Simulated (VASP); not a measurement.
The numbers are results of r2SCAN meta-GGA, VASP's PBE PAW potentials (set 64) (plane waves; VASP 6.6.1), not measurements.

VASP input:

**POSCAR**
```
CsSnBr3
1.0
  5.8373417025   0.0000000000   0.0000000000
  0.0000000000   5.8373417025   0.0000000000
  0.0000000000   0.0000000000   5.8373417025
Cs Sn Br
1 1 3
Cartesian
  0.0000000000   0.0000000000   0.0000000000
  2.9186708512   2.9186708512   2.9186708512
  2.9186708512   0.0000000000   2.9186708512
  0.0000000000   2.9186708512   2.9186708512
  2.9186708512   2.9186708512   0.0000000000
```

INCAR:
```
# general
SYSTEM  = CsSnBr3
PREC    = Accurate
ENCUT   = 400
LREAL   = .FALSE.
LASPH   = .TRUE.

# electronic loop
EDIFF   = 1E-7
NELM    = 100
ALGO    = Normal
LMAXMIX = 4
LMIXTAU = .TRUE.

# smearing
ISMEAR  = -5

# functional
METAGGA = R2SCAN

# ions
ISIF    = 2

# output
LWAVE   = .FALSE.
LCHARG  = .FALSE.
LORBIT  = 11
NEDOS   = 601

# other
LEFG    = .TRUE.
```

**KPOINTS_OPT**
```
k-points along high-symmetry lines
10
Line-mode
Reciprocal
  0.000000   0.000000   0.000000 ! GAMMA
  0.000000   0.500000   0.000000 ! X

  0.000000   0.500000   0.000000 ! X
  0.500000   0.500000   0.000000 ! M

  0.500000   0.500000   0.000000 ! M
  0.000000   0.000000   0.000000 ! GAMMA

  0.000000   0.000000   0.000000 ! GAMMA
  0.500000   0.500000   0.500000 ! R

  0.500000   0.500000   0.500000 ! R
  0.000000   0.500000   0.000000 ! X

  0.500000   0.500000   0.500000 ! R
  0.500000   0.500000   0.000000 ! M
```

**KPOINTS**
```
Automatic mesh
0
Gamma
5 5 5
0 0 0
```

POTCAR, in this order: Cs_sv Sn_d Br (PBE.64 set). Program: vasp_std.

What VASP printed:

File OSZICAR:
```
       N       E                     dE             d eps       ncg     rms          rms(c)
DAV:   1     0.264767268180E+03    0.26477E+03   -0.17239E+04   520   0.136E+03
DAV:   2    -0.630217559157E+02   -0.32779E+03   -0.32169E+03   644   0.315E+02
DAV:   3    -0.103752607611E+03   -0.40731E+02   -0.40560E+02   572   0.125E+02
DAV:   4    -0.105226749394E+03   -0.14741E+01   -0.14679E+01   678   0.294E+01
DAV:   5    -0.105257860543E+03   -0.31111E-01   -0.31084E-01   656   0.376E+00    0.492E+00
DAV:   6    -0.100129592757E+03    0.51283E+01   -0.22089E+00   684   0.140E+01    0.343E+00
DAV:   7    -0.944733585533E+02    0.56562E+01   -0.16976E+00   582   0.702E+00    0.122E+00
DAV:   8    -0.956536510338E+02   -0.11803E+01   -0.55494E-01   632   0.410E+00    0.516E-01
DAV:   9    -0.958654235066E+02   -0.21177E+00   -0.69936E-01   528   0.596E+00    0.843E-01
DAV:  10    -0.963030601222E+02   -0.43764E+00   -0.18003E-01   544   0.340E+00    0.430E-01
DAV:  11    -0.962676078813E+02    0.35452E-01   -0.26225E-02   624   0.146E+00    0.151E-01
DAV:  12    -0.963207866175E+02   -0.53179E-01   -0.97026E-02   530   0.273E+00    0.334E-01
DAV:  13    -0.963354602940E+02   -0.14674E-01   -0.12011E-02   536   0.954E-01    0.123E-01
DAV:  14    -0.963389366097E+02   -0.34763E-02   -0.27473E-03   556   0.429E-01    0.927E-02
DAV:  15    -0.963369379293E+02    0.19987E-02   -0.18081E-03   556   0.366E-01    0.344E-02
DAV:  16    -0.963390418722E+02   -0.21039E-02   -0.10996E-03   540   0.294E-01    0.428E-02
DAV:  17    -0.963391011718E+02   -0.59300E-04   -0.81877E-05   628   0.817E-02    0.352E-02
DAV:  18    -0.963390787056E+02    0.22466E-04   -0.11597E-05   614   0.320E-02    0.202E-02
DAV:  19    -0.963391321541E+02   -0.53449E-04   -0.13740E-05   560   0.334E-02    0.138E-02
DAV:  20    -0.963391349317E+02   -0.27775E-05   -0.13610E-06   618   0.989E-03    0.109E-02
DAV:  21    -0.963391416772E+02   -0.67456E-05   -0.34086E-06   558   0.166E-02    0.390E-03
DAV:  22    -0.963391418129E+02   -0.13565E-06   -0.24683E-07   574   0.427E-03    0.227E-03
DAV:  23    -0.963391417922E+02    0.20713E-07   -0.51816E-08   386   0.213E-03
   1 F= -.96339142E+02 E0= -.96339142E+02  d E =0.000000E+00
       N       E                     dE             ncg
       N       E                     dE             ncg
       N       E                     dE             ncg
       N       E                     dE             ncg
       N       E                     dE             ncg
       N       E                     dE             ncg
```

OUTCAR:
```
------------------------ aborting loop because EDIFF is reached ----------------------------------------
  FORCE on cell =-STRESS in cart. coord.  units (eV):
  Direction    XX          YY          ZZ          XY          YZ          ZX
  --------------------------------------------------------------------------------------
  Total       -0.3037796     -0.3037796     -0.3037796      0.0000000     -0.0000000     -0.0000000
  in kB       -2.4469426     -2.4469426     -2.4469426      0.0000000     -0.0000000     -0.0000000
  external PRESSURE =      -2.4469426 kB  Pullay stress =       0.0000000 kB
  volume of cell :      198.90
      direct lattice vectors                 reciprocal lattice vectors
     5.837341702  0.000000000  0.000000000     0.171310855  0.000000000  0.000000000
     0.000000000  5.837341702  0.000000000     0.000000000  0.171310855  0.000000000
     0.000000000  0.000000000  5.837341702     0.000000000  0.000000000  0.171310855
 POSITION                                       TOTAL-FORCE (eV/Angst)
 -----------------------------------------------------------------------------------
      0.00000      0.00000      0.00000         0.000000      0.000000      0.000000
      2.91867      2.91867      2.91867         0.000000      0.000000      0.000000
      2.91867      0.00000      2.91867         0.000000      0.000000      0.000000
      0.00000      2.91867      2.91867         0.000000      0.000000      0.000000
      2.91867      2.91867      0.00000         0.000000      0.000000      0.000000
 -----------------------------------------------------------------------------------
    total drift:                                0.000000      0.000000     -0.000000
  FREE ENERGIE OF THE ION-ELECTRON SYSTEM (eV)
  ---------------------------------------------------
  free  energy   TOTEN  =       -96.3391417922 eV

  energy  without entropy=      -96.3391417922  energy(sigma->0) =      -96.33914179

 total charge

# of ion       s       p       d       tot
------------------------------------------
    1        1.855   4.719   0.010   6.585
    2        1.410   0.581   9.995  11.985
    3        1.608   3.278   0.010   4.896
    4        1.608   3.278   0.010   4.896
    5        1.608   3.278   0.010   4.896
--------------------------------------------------
tot          8.090  15.132  10.036  33.259

 Electric field gradients after diagonalization (V/A^2)
 (convention: |V_zz| > |V_xx| > |V_yy|)
----------------------------------------------------------------------
 ion       V_xx      V_yy      V_zz     asymmetry (V_yy - V_xx)/ V_zz
----------------------------------------------------------------------
   1      -0.000    -0.000    -0.000      -0.064
   2      -0.000    -0.000    -0.000      -0.113
   3    -115.249  -115.249   230.499       0.000
   4    -115.249  -115.249   230.499       0.000
   5    -115.249  -115.249   230.499       0.000
```
(Selected blocks of OUTCAR.)

The structure comes from a computed database's CsSnBr3 entry (Pm-3m); how it stands against other phases isn't given here. It was relaxed first.
